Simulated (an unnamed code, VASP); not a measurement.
# Cross-check of InAs between VASP and the unnamed code, part 2 of 2

Aim: how closely do two programs agree when they are given the same cell, functional and k mesh? The cell is taken from a series of runs on this material, whose earlier steps may have relaxed, scaled, displaced or heated it; both programs get it as it stands.

VASP 6.6.1 and the unnamed code.

So far: Set-up; the unnamed code: zone-centre phonons, PBE, pair 1; VASP: zone-centre phonons, PBE, pair 1.

## (3) VASP: zone-centre phonons, PBE, pair 1 (continued)

Level of this step: PBE; plane waves and PAW (In_d, As) (VASP).

Numbers of over 12 decimals in the logs are rounded to 6 here.

From OUTCAR (step 3):

```text
ion  position               nearest neighbor table
   1  0.333  0.665  0.413-   2 2.59   2 2.59   2 2.59
   2  0.667  0.335  0.387-   1 2.59   1 2.59   1 2.59

  LATTYP: Found a base centered orthorhombic cell.
 ALAT       =     4.3608525698
 B/A-ratio  =     1.7147302995
 C/A-ratio  =     5.7328239375

 Subroutine GETGRP returns: Found  2 space group operations
 (whereof  2 operations were pure point group operations)

The static configuration has the point symmetry C_1h.

 Found     25 irreducible k-points:

   k-points           NKPTS =     25   k-points in BZ     NKDIM =     25   number of bands    NBANDS=     15

   dimension x,y,z NGX =    32 NGY =   32 NGZ =  192
   dimension x,y,z NGXF=    64 NGYF=   64 NGZF=  384

   ENCUT  =  500.0 eV  36.75 Ry    6.06 a.u.   7.95  7.89 45.58*2*pi/ulx,y,z

   NELECT =      18.0000    total number of electrons

 k-points in reciprocal lattice and weights: Automatic mesh
   0.00000000  0.00000000  0.00000000       0.012
   0.11111111 -0.00000000  0.00000000       0.049
   0.22222222  0.00000000  0.00000000       0.049
   0.33333333  0.00000000  0.00000000       0.049
   0.44444444  0.00000000  0.00000000       0.049
   0.00000000  0.11111111  0.00000000       0.025
   0.11111111  0.11111111  0.00000000       0.049
   0.22222222  0.11111111  0.00000000       0.049
   0.33333333  0.11111111  0.00000000       0.049
[...]
0.00000000  0.44444444  0.00000000       0.025
   0.11111111  0.44444444  0.00000000       0.025

 average (electrostatic) potential at core
       1-104.4902       2 -57.3481

  Total        0.1731240      0.4033756     -0.0071021      0.0000000     -0.0001611      0.0000000
  in kB        0.6804860      1.5855192     -0.0279158      0.0000000     -0.0006333      0.0000000
  external PRESSURE =       0.7460298 kB  Pullay stress =       0.0000000 kB

  energy-cutoff  :      500.00
  volume of cell :      407.61
      direct lattice vectors                 reciprocal lattice vectors
     4.360852570  0.000000000  0.000000000     0.229312957  0.133731210  0.000000000
    -2.180426285  3.738843017  0.000000000     0.000000000  0.267462420  0.000000000
     0.000000000  0.000000000 25.000000000     0.000000000  0.000000000  0.040000000

 POSITION                                       TOTAL-FORCE (eV/Angst)
 -----------------------------------------------------------------------------------
      0.00000      2.48777     10.33481        -0.000000     -0.000728      0.008689
      2.18043      1.25107      9.66519         0.000000      0.000728     -0.008689
 -----------------------------------------------------------------------------------
    total drift:                                0.000000     -0.000675      0.000036

 Eigenvectors and eigenvalues of the dynamical matrix
 ----------------------------------------------------

   1 f  =    6.775503 THz    42.571740 2PiTHz  226.006449 cm-1    28.021216 meV
             X         Y         Z           dx          dy          dz
      0.000000  2.487770 10.334812    -0.000000    0.627706   -0.002835
      2.180426  1.251073  9.665188     0.000000   -0.778437    0.003572

   2 f  =    6.768640 THz    42.528621 2PiTHz  225.777537 cm-1    27.992834 meV
             X         Y         Z           dx          dy          dz
      0.000000  2.487770 10.334812     0.628056    0.000000   -0.000000
      2.180426  1.251073  9.665188    -0.778168   -0.000000    0.000000

   3 f  =    3.637645 THz    22.856000 2PiTHz  121.338789 cm-1    15.044086 meV
             X         Y         Z           dx          dy          dz
      0.000000  2.487770 10.334812     0.000000    0.002624    0.627886
      2.180426  1.251073  9.665188     0.000000   -0.003742   -0.778292

   4 f/i=    0.002291 THz     0.014393 2PiTHz    0.076411 cm-1     0.009474 meV
             X         Y         Z           dx          dy          dz
      0.000000  2.487770 10.334812     0.000000    0.026564   -0.777841
      2.180426  1.251073  9.665188     0.000000    0.021373   -0.627535

   5 f/i=    0.002826 THz     0.017754 2PiTHz    0.094251 cm-1     0.011686 meV
             X         Y         Z           dx          dy          dz
      0.000000  2.487770 10.334812     0.778168    0.000000    0.000000
      2.180426  1.251073  9.665188     0.628056    0.000000    0.000000

   6 f/i=    0.005933 THz     0.037279 2PiTHz    0.197910 cm-1     0.024538 meV
             X         Y         Z           dx          dy          dz
      0.000000  2.487770 10.334812    -0.000000    0.777993    0.026728
      2.180426  1.251073  9.665188    -0.000000    0.627347    0.021170

 ELASTIC MODULI CONTR FROM IONIC RELAXATION (kBar)
 Direction    XX          YY          ZZ          XY          YZ          ZX
 --------------------------------------------------------------------------------
 XX         -46.5214     11.5852     -8.7858     -0.0000    -17.4297     -0.0000
 YY          11.5852    -50.0834     -8.6547      0.0000     18.5436      0.0000
 ZZ          -8.7858     -8.6547     -4.1501     -0.0000     -0.0289     -0.0000
 XY          -0.0000      0.0000     -0.0000    -25.9325     -0.0000    -20.6432
 YZ         -17.4297     18.5436     -0.0289     -0.0000    -10.8042     -0.0000
 ZX          -0.0000      0.0000     -0.0000    -20.6432     -0.0000    -16.4328
 --------------------------------------------------------------------------------
```

## (4) Side by side

Known differences besides the potentials themselves: fixed occupations in the unnamed code, narrow Gaussian smearing in VASP; the unnamed code cuts the interaction across the vacuum, VASP repeats the sheet without a dipole correction; the data sets hold 28 valence electrons in the unnamed code (on its PAW soft_1 files) and 18 in VASP; the cutoff is 420 eV in the unnamed code and 500 eV in VASP. Total energies have different zeros and are not compared.

The two programs side by side:

```
             quantity  unnamed  VASP  difference
optical mode 1 (cm⁻¹)   121.7  121.3     +0.31 %
optical mode 2 (cm⁻¹)   225.7  225.8     -0.04 %
optical mode 3 (cm⁻¹)   225.9  226.0     -0.02 %
```

Modes are paired by rising frequency, not by their patterns, so a pair may set unlike modes beside each other; they are those without the splitting of longitudinal modes. Where the cell holds vacuum, a pressure given here is an average over it and none of the material.

## (5) VASP: zone-centre phonons, PBE, pair 2

Second derivatives magnify differences that forces hide, and they need a tight electronic threshold.

INCAR

```
SYSTEM = InAs
PREC = Accurate
ENCUT = 500
EDIFF = 1E-08
NELM = 120
ISMEAR = 0
SIGMA = 0.01
LREAL = .FALSE.
ALGO = Normal
GGA = PE
NBANDS = 15
LORBIT = 11
LWAVE = .FALSE.
LCHARG = .FALSE.
ISIF = 2
IBRION = 8
LASPH = .TRUE.
GGA_COMPAT = .FALSE.
EFERMI = MIDGAP
NELMDL = -8
KPAR = 2
```

POSCAR

```
InAs
1.0
    4.4044610955      0.0000000000      0.0000000000
   -2.2022305477      3.7766091076      0.0000000000
    0.0000000000      0.0000000000     25.0000000000
In As
1 1
Direct
    0.3327205684      0.6654411369      0.4128728497
    0.6672794315      0.3345588631      0.3871271503
```

KPOINTS

```
Automatic mesh
0
Gamma
9 9 1
0 0 0
```

PAW data sets: In_d and As (PBE family, release 64).

Run with:

```console
$ mpirun -np 2 vasp_std
```

Output:

```text
[... set-up lines as in an earlier step ...]
 entering main loop
       N       E                     dE             d eps       ncg     rms          rms(c)
DAV:   1     0.102544471916E+03    0.10254E+03   -0.62388E+03   870   0.780E+02
DAV:   2     0.300530099835E+01   -0.99539E+02   -0.96941E+02   890   0.204E+02
DAV:   3    -0.701576215261E+01   -0.10021E+02   -0.99633E+01   921   0.724E+01
DAV:   4    -0.734730046278E+01   -0.33154E+00   -0.33104E+00   975   0.172E+01
[...]
DAV:  28    -0.691720149223E+01   -0.22011E-07    0.60877E-10   781   0.743E-05    0.116E-05
DAV:  29    -0.691720150510E+01   -0.12871E-07    0.56362E-10   641   0.475E-05    0.100E-05
DAV:  30    -0.691720150861E+01   -0.35088E-08    0.82026E-10   802   0.296E-05
   1 F= -.69172015E+01 E0= -.69172015E+01  d E =0.000000E+00
 Linear response reoptimize wavefunctions to high precision
DAV:   1    -0.691720151012E+01   -0.15075E-08    0.84585E-10   634   0.197E-05
DAV:   2    -0.691720151011E+01    0.12278E-10    0.85904E-10   823   0.955E-06
 Linear response DOF=           6
 Linear response progress:
[...]
RMM:  11    -0.448411273522E-01    0.86151E-08    0.26450E-08  1577   0.291E-04    0.228E-04
 first order change of Fermi-energy  -0.27693E-02
 force on displaced ion       2 direction 2 :  -0.000  -8.028   0.020
 Linear response progress:
  Degree of freedom:   6/  6
       N       E                     dE             d eps       ncg     rms          rms(c)
RMM:   1    -0.596870946448E-01   -0.59687E-01    0.68281E-02  1486   0.117E+00
RMM:   2    -0.588280079380E-01    0.85909E-03    0.58180E-04  1246   0.348E-01    0.617E-02
RMM:   3    -0.591032570528E-01   -0.27525E-03   -0.82874E-04  1437   0.148E-01    0.272E-02
RMM:   4    -0.591238159655E-01   -0.20559E-04   -0.65298E-05  1521   0.530E-02    0.134E-02
RMM:   5    -0.591157133583E-01    0.81026E-05   -0.10550E-05  1522   0.203E-02    0.632E-03
RMM:   6    -0.591033083950E-01    0.12405E-04   -0.29385E-06  1427   0.104E-02    0.174E-03
RMM:   7    -0.591027588980E-01    0.54950E-06   -0.64263E-07  1505   0.452E-03    0.166E-03
RMM:   8    -0.591021715245E-01    0.58737E-06   -0.15095E-07  1477   0.170E-03    0.170E-03
RMM:   9    -0.591020593423E-01    0.11218E-06   -0.52820E-08  1558   0.881E-04    0.169E-03
 first order change of Fermi-energy  -0.98608E+00
 force on displaced ion       2 direction 3 :   0.000   0.027  -2.352
 Linear response finished
```

OUTCAR, selected parts (step 5):

```text
  Total       -0.3666340     -0.1354842     -0.0082463     -0.0000000      0.0000751      0.0000000
  in kB       -1.4125650     -0.5219926     -0.0317714     -0.0000000      0.0002892      0.0000000
  external PRESSURE =      -0.6554430 kB  Pullay stress =       0.0000000 kB

 POSITION                                       TOTAL-FORCE (eV/Angst)
 -----------------------------------------------------------------------------------
     -0.00000      2.51311     10.32182         0.000000      0.000049      0.008051
      2.20223      1.26350      9.67818        -0.000000     -0.000049     -0.008051
 -----------------------------------------------------------------------------------
    total drift:                                0.000001      0.000209     -0.000036

[... 1 part as in an earlier step ...]

[... 1 further part left out ...]
```

## (6) the unnamed code: zone-centre phonons, PBE, pair 2

The same cell, functional and mesh now go to the unnamed code, which takes its cutoff from its data sets.

The cell is taken from a series of runs on this material, whose earlier steps may have relaxed, scaled, displaced or heated it; both programs get it as it stands.

input.yaml

```yaml
crystal:
  lattice:
    - [4.4044610955, 0.0, 0.0]
    - [-2.2022305477, 3.7766091076, 0.0]
    - [0.0, 0.0, 25.0]
  atoms:
    - { symbol: In, position: [0.3327205684, 0.6654411369, 0.4128728497] }
    - { symbol: As, position: [0.6672794316, 0.3345588631, 0.3871271503] }
  periodic: [true, true, false]
kpoints:
  mp_grid: { grid: [9, 9, 1] }
hamiltonian:
  xc: pbe
  pseudopotentials: { kind: paw, paw: { folder: soft_1 } }
scf:
  occupations: { method: fixed }
output:
  eigenvalues: true
phonons:
  method: dfpt
```

Run with:

```console
$ dft run input.yaml --threads 8 --pin off --max-ram 16384MiB --backend cpu --events-out ev --progress --plain --runs-dir out
```

Output:

```text
[...]
Crystal: 2 atoms, lattice volume = 415.848 Å³
Basis set: ecut = 420 eV, 8193 PW (Γ), exchange–correlation on 60×60×360 points (8 copies of the dense FFT grid, shifted against one another)
Bands: 18, of which v1, the nominal top of the filled ones, is band 14 counted from 1 (13 counted from 0)
Symmetry: 2 space group operations
k-points: 25 of 81 (time reversal used)
[...]
k-point 2: bands = [... 10 lower, -15.0062, -8.2000, -6.1382, -5.7110, -2.9020, -1.6890 (-1.6889°), -0.2477, 0.2518]
  k-point 24: bands = [... 10 lower, -14.5002, -9.4990, -6.8592, -5.5621, -2.7747, -0.6513 (-0.6513°), -0.1285, 0.8622]
  ° read free of the cell's end (the report's vacuum.weakly_bound_levels)
[...]
ASR residual: 8.750e-5 → 0.000e0 eV/Å²; symmetrization residual: 1.276e-5 eV/Å²
  ASR residual per site (eV/Å²): 8.75e-5 3.97e-5
  Γ frequencies (cm⁻¹): 0.00 0.00 0.00 118.39 218.73 219.29
[...]
[key lines of the parts left out:]
SCF converged after 11 iterations
Free energy (F): -10453.738557 eV
Fermi energy:    -5.035971 eV
```

Run time: 13 s. Hardware: 8 threads of Intel Xeon Platinum 8581C at 2.30GHz (Emerald Rapids), shared host; peak memory 1.4 GiB.

## (7) Comparison

What differs besides the data sets and the points named for the pairs above, as far as they apply: the data sets hold 28 valence electrons in the unnamed code (on its PAW soft_1 files) and 18 in VASP. Total energies have different zeros and are not compared.

Both answers:

| quantity | unnamed code | VASP | difference |
| --- | --- | --- | --- |
| optical mode 1 (cm⁻¹) | 118.4 | 118.5 | -0.08 % |
| optical mode 2 (cm⁻¹) | 218.7 | 218.8 | -0.04 % |
| optical mode 3 (cm⁻¹) | 219.3 | 219.5 | -0.10 % |

Modes are paired by rising frequency, not by their patterns, so a pair may set unlike modes beside each other; they are those without the splitting of longitudinal modes. Where the cell holds vacuum, a pressure given here is an average over it and none of the material.

## (8) VASP: zone-centre phonons, PBE, pair 3

Second derivatives magnify differences that forces hide, and they need a tight electronic threshold.

INCAR is that of step 5.

POSCAR

```
InAs
1.0
    4.3608525698      0.0000000000      0.0000000000
   -2.1804262849      3.8143751987      0.0000000000
    0.0000000000      0.0000000000     25.0000000000
In As
1 1
Direct
    0.3339376054      0.6678752108      0.4128727982
    0.6660623946      0.3321247892      0.3871272018
```

KPOINTS is that of step 5.

Run with:

```console
$ mpirun -np 2 vasp_std
```

Output:

```text
[... set-up lines as in an earlier step ...]
 entering main loop
       N       E                     dE             d eps       ncg     rms          rms(c)
DAV:   1     0.111020054764E+03    0.11102E+03   -0.61676E+03   830   0.783E+02
DAV:   2     0.373962174097E+01   -0.10728E+03   -0.10405E+03   926   0.207E+02
DAV:   3    -0.697293074803E+01   -0.10713E+02   -0.10658E+02   898   0.752E+01
DAV:   4    -0.734716053261E+01   -0.37423E+00   -0.37381E+00  1018   0.188E+01
[...]
DAV:  28    -0.691719750881E+01   -0.18543E-07    0.65904E-10   795   0.650E-05    0.118E-05
DAV:  29    -0.691719752410E+01   -0.15296E-07    0.53114E-10   634   0.565E-05    0.906E-06
DAV:  30    -0.691719752580E+01   -0.16980E-08    0.84314E-10   830   0.333E-05
   1 F= -.69171975E+01 E0= -.69171975E+01  d E =0.000000E+00
 Linear response reoptimize wavefunctions to high precision
DAV:   1    -0.691719752813E+01   -0.23306E-08    0.86943E-10   634   0.210E-05
DAV:   2    -0.691719752810E+01    0.37289E-10    0.88329E-10   802   0.105E-05
 Linear response DOF=           6
 Linear response progress:
[...]
RMM:  15    -0.449234729390E-01   -0.17903E-08   -0.62831E-09  1477   0.100E-05    0.385E-06
 first order change of Fermi-energy  -0.73950E-03
 force on displaced ion       2 direction 2 :   0.000  -7.996  -0.029
 Linear response progress:
  Degree of freedom:   6/  6
       N       E                     dE             d eps       ncg     rms          rms(c)
RMM:   1    -0.596441937291E-01   -0.59644E-01    0.68709E-02  1488   0.117E+00
RMM:   2    -0.588278510617E-01    0.81634E-03    0.61481E-04  1243   0.346E-01    0.617E-02
RMM:   3    -0.591033382080E-01   -0.27549E-03   -0.82860E-04  1440   0.148E-01    0.272E-02
RMM:   4    -0.591238457942E-01   -0.20508E-04   -0.65435E-05  1526   0.531E-02    0.134E-02
RMM:   5    -0.591157196990E-01    0.81261E-05   -0.10520E-05  1515   0.203E-02    0.634E-03
RMM:   6    -0.591033124381E-01    0.12407E-04   -0.29440E-06  1432   0.104E-02    0.174E-03
RMM:   7    -0.591027877905E-01    0.52465E-06   -0.64400E-07  1505   0.453E-03    0.167E-03
RMM:   8    -0.591022048944E-01    0.58290E-06   -0.14739E-07  1477   0.171E-03    0.171E-03
RMM:   9    -0.591021050164E-01    0.99878E-07   -0.41177E-08  1556   0.875E-04    0.173E-03
 first order change of Fermi-energy  -0.98546E+00
 force on displaced ion       2 direction 3 :  -0.000  -0.020  -2.347
 Linear response finished
```

OUTCAR, selected parts (step 8):

```text
  Total       -0.1337077     -0.3682132     -0.0082627      0.0000000     -0.0002693      0.0000000
  in kB       -0.5151482     -1.4186497     -0.0318344      0.0000000     -0.0010375      0.0000000
  external PRESSURE =      -0.6552107 kB  Pullay stress =       0.0000000 kB

 POSITION                                       TOTAL-FORCE (eV/Angst)
 -----------------------------------------------------------------------------------
      0.00000      2.54753     10.32182        -0.000000     -0.000516      0.008099
      2.18043      1.26685      9.67818         0.000000      0.000516     -0.008099
 -----------------------------------------------------------------------------------
    total drift:                                0.000000     -0.000428     -0.000065

[... 1 part as in an earlier step ...]

[... 1 further part left out ...]
```

## (9) the unnamed code: zone-centre phonons, PBE, pair 3

The same cell, functional and mesh now go to the unnamed code, which takes its cutoff from its data sets.

The cell is taken from a series of runs on this material, whose earlier steps may have relaxed, scaled, displaced or heated it; both programs get it as it stands.

input.yaml, the sections that differ from step 6:

```yaml
crystal:
  lattice:
    - [4.3608525698, 0.0, 0.0]
    - [-2.1804262849, 3.8143751987, 0.0]
    - [0.0, 0.0, 25.0]
  atoms:
    - { symbol: In, position: [0.3339376054, 0.6678752108, 0.4128727982] }
    - { symbol: As, position: [0.6660623946, 0.3321247892, 0.3871272018] }
  periodic: [true, true, false]
# kpoints, hamiltonian, scf, output, phonons: as in step 6
```

Run with:

```console
$ dft run input.yaml --threads 8 --pin off --max-ram 16384MiB --backend cpu --events-out ev --progress --plain --runs-dir out
```

Output:

```text
[...]
Crystal: 2 atoms, lattice volume = 415.848 Å³
Basis set: ecut = 420 eV, 8209 PW (Γ), exchange–correlation on 60×60×360 points (8 copies of the dense FFT grid, shifted against one another)
Bands: 18, of which v1, the nominal top of the filled ones, is band 14 counted from 1 (13 counted from 0)
Symmetry: 2 space group operations
k-points: 25 of 81 (time reversal used)
[...]
k-point 2: bands = [... 10 lower, -15.0159, -8.2427, -6.1540, -5.6271, -2.8480, -1.6715 (-1.6715°), -0.2845, 0.2405]
  k-point 24: bands = [... 10 lower, -14.4831, -9.4887, -6.8829, -5.5509, -2.7781, -0.7447 (-0.7447°), -0.1886, 0.8494]
  ° read free of the cell's end (the report's vacuum.weakly_bound_levels)
[...]
ASR residual: 4.492e-5 → 0.000e0 eV/Å²; symmetrization residual: 3.549e-5 eV/Å²
  ASR residual per site (eV/Å²): 3.49e-5 4.49e-5
  Γ frequencies (cm⁻¹): 0.00 0.00 0.00 118.39 218.77 219.25
[...]
[key lines of the parts left out:]
SCF converged after 12 iterations
Free energy (F): -10453.738552 eV
Fermi energy:    -5.035969 eV
```

Wall time 13 s (8 threads of Intel Xeon Platinum 8581C at 2.30GHz (Emerald Rapids), shared host); peak memory 1.4 GiB.

## (10) Side by side

What differs besides the data sets and the points named for the pairs above, as far as they apply: the data sets hold 28 valence electrons in the unnamed code (on its PAW soft_1 files) and 18 in VASP. Total energies have different zeros and are not compared.

The two programs side by side:

```csv
quantity,unnamed code,VASP,difference
optical mode 1 (cm⁻¹),118.4,118.4,-0.03 %
optical mode 2 (cm⁻¹),218.8,218.9,-0.05 %
optical mode 3 (cm⁻¹),219.2,219.2,+0.03 %
```

Modes are paired by rising frequency, not by their patterns, so a pair may set unlike modes beside each other; they are those without the splitting of longitudinal modes. Where the cell holds vacuum, a pressure given here is an average over it and none of the material.

## (11) What came out

```
r.m.s. difference of the optical zone-centre modes, each program's sorted by frequency (zone-centre phonons, PBE, pair 1) : 0.23 cm⁻¹
r.m.s. difference of the optical zone-centre modes, each program's sorted by frequency (zone-centre phonons, PBE, pair 2) : 0.15 cm⁻¹
r.m.s. difference of the optical zone-centre modes, each program's sorted by frequency (zone-centre phonons, PBE, pair 3) : 0.079 cm⁻¹
```

**Reading.** The r.m.s. difference of the optical zone-centre modes, each program's sorted by frequency is 0.23 cm⁻¹ (zone-centre phonons, PBE, pair 1). The data sets hold unlike numbers of valence electrons (28 in the unnamed code and 18 in VASP), so part of the differences may come from the potentials. 1 further pair of this series is not shown here. Such differences can come from data sets, numerical settings and the points named under the comparisons, not from the functional's error against experiment.

[Lines on the potential files, build, host, timing and source positions are cut from VASP's logs without a mark.]

[Logs are printed without paths, hosts, clocks, repeated set-up lines and the standing remarks that a program may print on its own settings, such as how far it seeks lower states.]

[Hosts, paths, dates, database ids (printed as entryN), source tags and the programs' standing remarks are cut or masked in the printed files.]

[VASP runs that did not converge can be left out without a line of their own.]
